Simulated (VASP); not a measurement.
# A VASP 6.6.1 single-point calculation on CaI2

INCAR

```
IBRION = -1
ISYM = 0
GGA = PE
ENCUT = 520
NELMIN = 8
NELM = 120
NBANDS = 19
PREC = Accurate
LASPH = .TRUE.
LWAVE = .FALSE.
LCHARG = .FALSE.
LREAL = .FALSE.
ISIF = 2
SIGMA = 0.02
ISMEAR = -1
EDIFF = 1E-7
NSW = 0
```

KPOINTS

```
KPOINTS created by Atomic Simulation Environment
0
Gamma
3 3 2
0 0 0
```

POSCAR

```
Ca I
 1.0000000000000000
     4.4679959928146991    0.0000000000000000    0.0000000000000000
    -2.2339979964073495    3.8693980337846043   -0.0000000000000000
     0.0000000000000000   -0.0000000000000000    6.9731823903590682
 Ca  I
   1   2
Cartesian
 -0.0000000000000000 -0.0000000000000000 -0.0000000000000000
 -0.0000000000000001  2.5795986891897362  1.7718475793023558
  2.2339979964073491  1.2897993445948681  5.2013348110567117
```

The recommended PBE PAW datasets give the neutral cell 24 valence electrons.

Command

```
mpirun -np 1 vasp_std
```

OSZICAR

```
N       E                     dE             d eps       ncg     rms          rms(c)
DAV:   1     0.162509935520E+03    0.16251E+03   -0.10204E+04   380   0.107E+03
DAV:   2    -0.633713057205E+00   -0.16314E+03   -0.16016E+03   490   0.239E+02
DAV:   3    -0.925062281818E+01   -0.86169E+01   -0.85811E+01   528   0.530E+01
DAV:   4    -0.987194249313E+01   -0.62132E+00   -0.61980E+00   693   0.104E+01
DAV:   5    -0.987592394638E+01   -0.39815E-02   -0.39809E-02   492   0.105E+00    0.482E+00
DAV:   6    -0.981554694849E+01    0.60377E-01   -0.11923E-01   497   0.202E+00    0.283E+00
DAV:   7    -0.981835290060E+01   -0.28060E-02   -0.15476E-01   480   0.235E+00    0.643E-01
DAV:   8    -0.982183349978E+01   -0.34806E-02   -0.11309E-02   483   0.699E-01    0.288E-01
DAV:   9    -0.982223744462E+01   -0.40394E-03   -0.66835E-04   517   0.143E-01    0.771E-02
DAV:  10    -0.982233908943E+01   -0.10164E-03   -0.43814E-04   488   0.115E-01    0.260E-02
DAV:  11    -0.982235139845E+01   -0.12309E-04   -0.35907E-05   569   0.304E-02    0.134E-02
DAV:  12    -0.982236269262E+01   -0.11294E-04   -0.75807E-06   431   0.168E-02    0.125E-02
DAV:  13    -0.982236666075E+01   -0.39681E-05   -0.61922E-06   456   0.127E-02    0.404E-03
DAV:  14    -0.982236674516E+01   -0.84410E-07   -0.11789E-07   484   0.184E-03
   1 F= -.98223667E+01 E0= -.98223667E+01  d E =-.175789E-13
```

Standard output (part)

```
POSCAR found type information on POSCAR CaI
 POSCAR found :  2 types and       3 ions
 LDA part: xc-table for (Slater+PW92), standard interpolation
 POSCAR, INCAR and KPOINTS ok, starting setup
 WAVECAR not read
 entering main loop
```

From OUTCAR

```
k-points           NKPTS =     10   k-points in BZ     NKDIM =     10   number of bands    NBANDS=     19

   NELECT =      24.0000    total number of electrons

   dimension x,y,z NGX =    36 NGY =   36 NGZ =   54
   dimension x,y,z NGXF=    72 NGYF=   72 NGZF=  108

  energy-cutoff  :      520.00
  volume of cell :      120.56
      direct lattice vectors                 reciprocal lattice vectors
     4.467995993  0.000000000  0.000000000     0.223813988  0.129219066  0.000000000
    -2.233997996  3.869398034  0.000000000     0.000000000  0.258438132  0.000000000
     0.000000000  0.000000000  6.973182390     0.000000000  0.000000000  0.143406546

 k-points in reciprocal lattice and weights: KPOINTS created by Atomic Simulation Env
   0.00000000  0.00000000  0.00000000       0.056
   0.33333333 -0.00000000  0.00000000       0.111
   0.00000000  0.33333333  0.00000000       0.111
  -0.33333333  0.33333333  0.00000000       0.111
   0.33333333  0.33333333  0.00000000       0.111
   0.00000000  0.00000000  0.50000000       0.056
   0.33333333 -0.00000000  0.50000000       0.111
   0.00000000  0.33333333  0.50000000       0.111
   ...

 E-fermi :   2.1784

 k-point     1 :       0.0000    0.0000    0.0000
  band No.  band energies     occupation
      1     -38.2898      2.00000
      2     -19.3210      2.00000
      3     -19.2866      2.00000
      4     -19.2866      2.00000
      5      -9.9371      2.00000
      6      -9.4277      2.00000
      7      -1.0969      2.00000
      8       0.6018      2.00000
      9       0.6018      2.00000
     10       1.3717      2.00000
     11       1.3717      2.00000
     12       1.5991      2.00000
     13       5.7835      0.00000
     14       5.9772      0.00000
     15       5.9772      0.00000
     16       6.1653      0.00000
     17       6.7709      0.00000
     18       6.9646      0.00000
     19       6.9646      0.00000

 k-point     2 :       0.3333   -0.0000    0.0000
  band No.  band energies     occupation
      1     -38.2884      2.00000
      2     -19.3187      2.00000
      3     -19.3110      2.00000
      4     -19.2928      2.00000
      5      -9.6409      2.00000
      6      -9.4134      2.00000
      7      -0.6043      2.00000
      8      -0.3144      2.00000
      9      -0.0362      2.00000
     10       0.5188      2.00000
     11       0.8884      2.00000
     12       0.9745      2.00000
     13       5.2501      0.00000
     14       6.5941      0.00000
     15       6.6969      0.00000
     16       7.2351      0.00000
     17       7.3519      0.00000
     18       7.9796      0.00000
     19       8.0217      0.00000

 k-point     3 :       0.0000    0.3333    0.0000
  band No.  band energies     occupation
      1     -38.2884      2.00000
      2     -19.3187      2.00000
      3     -19.3110      2.00000
      4     -19.2928      2.00000
      5      -9.6409      2.00000
      6      -9.4134      2.00000
      7      -0.6043      2.00000
      8      -0.3144      2.00000
      9      -0.0362      2.00000
     10       0.5188      2.00000
     11       0.8884      2.00000
     12       0.9745      2.00000
     13       5.2501      0.00000
     14       6.5941      0.00000
     15       6.6969      0.00000
     16       7.2351      0.00000
     17       7.3519      0.00000
     18       7.9796      0.00000
     19       8.0217      0.00000

 ...

  Total        0.9672366      0.9672263      0.7510931     -0.0000023      0.0000006     -0.0000007
  in kB       12.8545271     12.8543904      9.9819899     -0.0000302      0.0000073     -0.0000098
  external PRESSURE =      11.8969691 kB  Pullay stress =       0.0000000 kB

 POSITION                                       TOTAL-FORCE (eV/Angst)
 -----------------------------------------------------------------------------------
      0.00000      0.00000      0.00000         0.000000      0.000002      0.000001
      0.00000      2.57960      1.77185        -0.000001     -0.000001     -0.007385
      2.23400      1.28980      5.20133         0.000001     -0.000001      0.007384
 -----------------------------------------------------------------------------------
    total drift:                               -0.000000     -0.000002     -0.000003

  FREE ENERGIE OF THE ION-ELECTRON SYSTEM (eV)
  ---------------------------------------------------
  free  energy   TOTEN  =        -9.8223667452 eV

  energy  without entropy=       -9.8223667452  energy(sigma->0) =       -9.82236675
```

It converged. Results: gap between bands v and c on the k mesh 3.65 eV; least direct gap on the k mesh 4.18 eV; pressure 1.2 GPa. Band v is the last that the valence electrons fill when counted band by band, and c is the next.

These settings aren't sound, so the numbers aren't properties of the crystal.

On sound settings PBE gives a gap of 3.47 eV on its mesh and a pressure of 1.0 GPa for the intended cell.

The run took about 43 s on one core of a shared host (Intel Xeon Platinum 8488C) and held 0.24 GiB at most.
